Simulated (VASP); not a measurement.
Method: PBE GGA + U (Dudarev), VASP's PBE PAW potentials (set 64) (plane waves; VASP).

VASP input:

### KPOINTS
```
Automatic mesh
0
Gamma
8 8 10
0 0 0
```

POSCAR:
```
MnO2
1
    4.4641958640     0.0000000000     0.0000000000
    0.0000000000     4.4641958640     0.0000000000
    0.0000000000     0.0000000000     2.9392837421
Mn O
2 4
Direct
  0.0000000000   0.0000000000   0.0000000000
  0.5000000000   0.5000000000   0.5000000000
  0.3058865748   0.3058865748   0.0000000000
  0.8058865748   0.1941134252   0.5000000000
  0.1941134252   0.8058865748   0.5000000000
  0.6941134252   0.6941134252   0.0000000000
```

### INCAR
```
LWAVE  =  .False.
LORBIT  =  11   # lm-projected
ENCUT  =  520   # plane-wave cut-off (eV)
LCHARG  =  .False.
LDAUL  =  2 -1
ISIF  =  2   # forces and stress, cell fixed
MAGMOM  =  2*3.1 4*0.0
PREC  =  Accurate
LDAU  =  .True.
LDAUPRINT  =  1
LDAUU  =  3.9 0
SIGMA  =  0.05   # width (eV)
GGA  =  PE   # PBE
ALGO  =  Normal
ISMEAR  =  0   # Gaussian
LMAXMIX  =  4   # l cut-off of mixed one-centre charges
LDAUTYPE  =  2
ISPIN  =  2   # spin-polarised
SYSTEM  =  MnO2
LREAL  =  .False.
EDIFF  =  1E-6   # SCF stop (eV)
LDAUJ  =  0 0
LASPH  =  .True.   # aspherical one-centre terms
NELM  =  100   # most electronic steps
```

POTCAR, in this order: Mn_pv O (PBE.64 set). Program: vasp_std.

What VASP printed:

**OSZICAR**
```
       N       E                     dE             d eps       ncg     rms          rms(c)
DAV:   1     0.641535083545E+03    0.64154E+03   -0.28164E+04 12136   0.180E+03
DAV:   2     0.393583351220E+01   -0.63760E+03   -0.58305E+03 13430   0.522E+02
DAV:   3    -0.553122228963E+02   -0.59248E+02   -0.58229E+02 12332   0.170E+02
DAV:   4    -0.565603833805E+02   -0.12482E+01   -0.12449E+01 12776   0.255E+01
DAV:   5    -0.565785413096E+02   -0.18158E-01   -0.18147E-01 12619   0.323E+00    0.409E+01
DAV:   6    -0.477445304530E+02    0.88340E+01   -0.10118E+02 13649   0.108E+02    0.457E+01
DAV:   7    -0.436431902147E+02    0.41013E+01   -0.50499E+01 12669   0.875E+01    0.175E+01
DAV:   8    -0.423747234748E+02    0.12685E+01   -0.44967E+00 12240   0.232E+01    0.762E+00
DAV:   9    -0.423867545312E+02   -0.12031E-01   -0.99278E-01 14670   0.117E+01    0.447E+00
DAV:  10    -0.423659112900E+02    0.20843E-01   -0.41032E-01 12778   0.689E+00    0.199E+00
DAV:  11    -0.423748747008E+02   -0.89634E-02   -0.24272E-02 12128   0.109E+00    0.655E-01
DAV:  12    -0.423764019093E+02   -0.15272E-02   -0.12707E-03 13316   0.290E-01    0.331E-01
DAV:  13    -0.423763233793E+02    0.78530E-04   -0.11031E-03 14199   0.352E-01    0.129E-01
DAV:  14    -0.423764994985E+02   -0.17612E-03   -0.43367E-04 12678   0.241E-01    0.527E-02
DAV:  15    -0.423765286649E+02   -0.29166E-04   -0.15728E-04 12227   0.932E-02    0.505E-02
DAV:  16    -0.423765232628E+02    0.54021E-05   -0.18718E-05 11977   0.424E-02    0.301E-02
DAV:  17    -0.423765242624E+02   -0.99962E-06   -0.17717E-05 12467   0.455E-02    0.368E-03
DAV:  18    -0.423765246331E+02   -0.37066E-06   -0.25181E-06  8128   0.946E-03
   1 F= -.42376525E+02 E0= -.42376199E+02  d E =-.651193E-03  mag=     6.0642
```

**OUTCAR**
```
------------------------ aborting loop because EDIFF is reached ----------------------------------------
  FORCE on cell =-STRESS in cart. coord.  units (eV):
  Direction    XX          YY          ZZ          XY          YZ          ZX
  --------------------------------------------------------------------------------------
  Total        0.0199952      0.0199952      0.1315324      0.0000000      0.0000000      0.0000000
  in kB        0.5469011      0.5469011      3.5976202      0.0000000      0.0000000      0.0000000
  external PRESSURE =       1.5638075 kB  Pullay stress =       0.0000000 kB
  volume of cell :       58.58
      direct lattice vectors                 reciprocal lattice vectors
     4.464195864  0.000000000  0.000000000     0.224004508  0.000000000  0.000000000
     0.000000000  4.464195864  0.000000000     0.000000000  0.224004508  0.000000000
     0.000000000  0.000000000  2.939283742     0.000000000  0.000000000  0.340218940
 POSITION                                       TOTAL-FORCE (eV/Angst)
 -----------------------------------------------------------------------------------
      0.00000      0.00000      0.00000        -0.000000     -0.000000     -0.000000
      2.23210      2.23210      1.46964        -0.000000     -0.000000     -0.000000
      1.36554      1.36554      0.00000        -0.001298     -0.001298      0.000000
      3.59764      0.86656      1.46964        -0.001298      0.001298     -0.000000
      0.86656      3.59764      1.46964         0.001298     -0.001298      0.000000
      3.09866      3.09866      0.00000         0.001298      0.001298     -0.000000
 -----------------------------------------------------------------------------------
    total drift:                               -0.000000      0.000000     -0.000000
  FREE ENERGIE OF THE ION-ELECTRON SYSTEM (eV)
  ---------------------------------------------------
  free  energy   TOTEN  =       -42.3765246331 eV

  energy  without entropy=      -42.3758734398  energy(sigma->0) =      -42.37619904

 total charge

# of ion       s       p       d       tot
------------------------------------------
    1        0.338   6.430   4.782  11.549
    2        0.338   6.430   4.782  11.549
    3        1.568   3.453   0.000   5.020
    4        1.568   3.453   0.000   5.020
    5        1.568   3.453   0.000   5.020
    6        1.568   3.453   0.000   5.020
--------------------------------------------------
tot          6.946  26.670   9.563  43.179

 magnetization (x)

# of ion       s       p       d       tot
------------------------------------------
    1        0.020   0.029   3.074   3.123
    2        0.020   0.029   3.074   3.123
    3       -0.002  -0.070   0.000  -0.072
    4       -0.002  -0.070   0.000  -0.072
    5       -0.002  -0.070   0.000  -0.072
    6       -0.002  -0.070   0.000  -0.072
--------------------------------------------------
tot          0.033  -0.222   6.148   5.959
```
(Selected blocks of OUTCAR.)

OUTCAR:
```
 val. band max:        4.3730481388   @ k =   0.5000   0.0000   0.5000

 cond. band min:       4.3923177157   @ k =   0.1250   0.0000   0.0000


 Fermi energy:         4.3910317016

 spin component 1

 k-point     1 :       0.0000    0.0000    0.0000
  band No.  band energies     occupation
      1     -46.4418      1.00000
      2     -46.4359      1.00000
      3     -46.4113      1.00000
      4     -46.4113      1.00000
      5     -46.3606      1.00000
      6     -46.3606      1.00000
      7     -14.6503      1.00000
      8     -12.9403      1.00000
      9     -12.5266      1.00000
     10     -12.5266      1.00000
     11      -3.3271      1.00000
     12      -2.7497      1.00000
     13      -2.3384      1.00000
     14      -1.1855      1.00000
     15      -1.1855      1.00000
     16      -0.0454      1.00000
     17       0.2654      1.00000
     18       0.2654      1.00000
     19       0.3883      1.00000
     20       0.9840      1.00000
     21       1.1707      1.00000
     22       1.1707      1.00000
     23       1.5825      1.00000
     24       3.2932      1.00000
     25       3.3916      1.00000
     26       3.8802      1.00000
     27       3.9456      1.00000
     28       3.9456      1.00000
     29       4.4576      0.02984
     30       7.0939      0.00000
     31       7.0939      0.00000
     32       7.5732      0.00000
     33      12.0514      0.00000

 k-point     2 :       0.1250    0.0000    0.0000
  band No.  band energies     occupation
      1     -46.4416      1.00000
      2     -46.4362      1.00000
      3     -46.4110      1.00000
      4     -46.4110      1.00000
      5     -46.3609      1.00000
      6     -46.3609      1.00000
      7     -14.5934      1.00000
      8     -13.0021      1.00000
      9     -12.5478      1.00000
     10     -12.5310      1.00000
     11      -3.2339      1.00000
     12      -2.7125      1.00000
     13      -2.2524      1.00000
...
```

The moments were started parallel, and other spin orders were not tried in this run.

The compound is MnO2 in the rutile structure. It was relaxed first, which changed the volume by +5 %. With the moments parallel, the band edges on this mesh nearly touch: they lie closer together than the smearing width of 0.05 eV, so some levels near the Fermi energy are partly filled.
